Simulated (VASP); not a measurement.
Computed with PBE GGA, VASP's PBE PAW potentials (set 64) (plane waves; VASP).

The input files of a VASP run:

**KPOINTS**
```
Automatic mesh
0
Gamma
5 3 1
0 0 0
```

**POSCAR**
```
KCl(110) slab
1
    4.5122265310     0.0000000000     0.0000000000
    0.0000000000     6.3812514598     0.0000000000
    0.0000000000     0.0000000000    28.7542893731
K Cl
6 6
Direct
  0.0000000000   0.0000000000   0.3072159516
  0.5000000000   0.5000000000   0.3793241387
  0.0000000000   0.0000000000   0.4610538389
  0.5000000000   0.5000000000   0.5389461611
  0.0000000000   0.0000000000   0.6206758613
  0.5000000000   0.5000000000   0.6927840484
  0.5000000000   0.0000000000   0.3801403187
  0.0000000000   0.5000000000   0.3049835224
  0.5000000000   0.0000000000   0.5386943119
  0.0000000000   0.5000000000   0.4613056881
  0.5000000000   0.0000000000   0.6950164776
  0.0000000000   0.5000000000   0.6198596813
```

### INCAR
```
! general
SYSTEM = KCl(110) slab
PREC   = Normal
ENCUT  = 400
LREAL  = F   ! projection in real space or not
LASPH  = T

! electronic loop
EDIFF  = 1E-6
NELM   = 100
NELMIN = 4
ALGO   = Normal   ! blocked Davidson

! smearing
ISMEAR = 0   ! Gaussian
SIGMA  = 0.05

! functional
GGA    = PE

! output
LWAVE  = F
LCHARG = F
LORBIT = 11   ! lm-projected
LVHAR  = T

! other
LDIPOL = T
IDIPOL = 3
DIPOL  = 0.5 0.5 0.5
```

POTCAR, in this order: K_sv Cl (PBE.64 set). Program: vasp_std. Read from the step before: WAVECAR.

What VASP printed:

OSZICAR:
```
       N       E                     dE             d eps       ncg     rms          rms(c)
DAV:   1    -0.399528769777E+02   -0.39953E+02   -0.43692E-05   743   0.351E-02    0.768E-03
DAV:   2    -0.399528764050E+02    0.57270E-06   -0.14935E-05   824   0.152E-02    0.349E-03
DAV:   3    -0.399528755069E+02    0.89810E-06   -0.17120E-06   584   0.553E-03    0.215E-03
DAV:   4    -0.399528747870E+02    0.71993E-06   -0.88049E-07   496   0.466E-03
   1 F= -.39952875E+02 E0= -.39952875E+02  d E =-.178861E-10
```

**OUTCAR**
```
------------------------ aborting loop because EDIFF is reached ----------------------------------------
  FORCE on cell =-STRESS in cart. coord.  units (eV):
  Direction    XX          YY          ZZ          XY          YZ          ZX
  --------------------------------------------------------------------------------------
  Total        1.0810064     -2.4517069     -0.3440439      0.0000000      0.0000000      0.0000000
  in kB        2.0918930     -4.7443830     -0.6657712      0.0000000      0.0000000      0.0000000
  external PRESSURE =      -1.1060871 kB  Pullay stress =       0.0000000 kB
  volume of cell :      827.94
      direct lattice vectors                 reciprocal lattice vectors
     4.512226531  0.000000000  0.000000000     0.221620079  0.000000000  0.000000000
     0.000000000  6.381251460  0.000000000     0.000000000  0.156709073  0.000000000
     0.000000000  0.000000000 28.754289373     0.000000000  0.000000000  0.034777420
 POSITION                                       TOTAL-FORCE (eV/Angst)
 -----------------------------------------------------------------------------------
      0.00000      0.00000      8.83378         0.000000      0.000000      0.019337
      2.25611      3.19063     10.90720         0.000000      0.000000      0.010880
      0.00000      0.00000     13.25728         0.000000      0.000000      0.011513
      2.25611      3.19063     15.49701         0.000000      0.000000     -0.011513
      0.00000      0.00000     17.84709         0.000000      0.000000     -0.010880
      2.25611      3.19063     19.92051         0.000000      0.000000     -0.019337
      2.25611      0.00000     10.93066         0.000000      0.000000      0.007573
      0.00000      3.19063      8.76958         0.000000      0.000000     -0.008182
      2.25611      0.00000     15.48977         0.000000      0.000000      0.023373
      0.00000      3.19063     13.26452         0.000000      0.000000     -0.023373
      2.25611      0.00000     19.98470         0.000000      0.000000      0.008182
      0.00000      3.19063     17.82362         0.000000      0.000000     -0.007573
 -----------------------------------------------------------------------------------
    total drift:                                0.000000      0.000000      0.000000
  FREE ENERGIE OF THE ION-ELECTRON SYSTEM (eV)
  ---------------------------------------------------
  free  energy   TOTEN  =       -39.9528747870 eV

  energy  without entropy=      -39.9528747870  energy(sigma->0) =      -39.95287479

 total charge

# of ion       s       p       d       tot
------------------------------------------
    1        1.955   5.574   0.022   7.551
    2        1.956   5.579   0.024   7.559
    3        1.955   5.578   0.022   7.556
    4        1.955   5.578   0.022   7.556
    5        1.956   5.579   0.024   7.559
    6        1.955   5.574   0.022   7.551
    7        1.588   3.565   0.000   5.153
    8        1.588   3.547   0.000   5.135
    9        1.588   3.560   0.000   5.148
   10        1.588   3.560   0.000   5.148
   11        1.588   3.547   0.000   5.135
   12        1.588   3.565   0.000   5.153
--------------------------------------------------
tot         21.262  54.807   0.134  76.203
```
(Selected blocks of OUTCAR.)

The cell is a thin slab with vacuum, built from KCl (rock salt): (110) face.
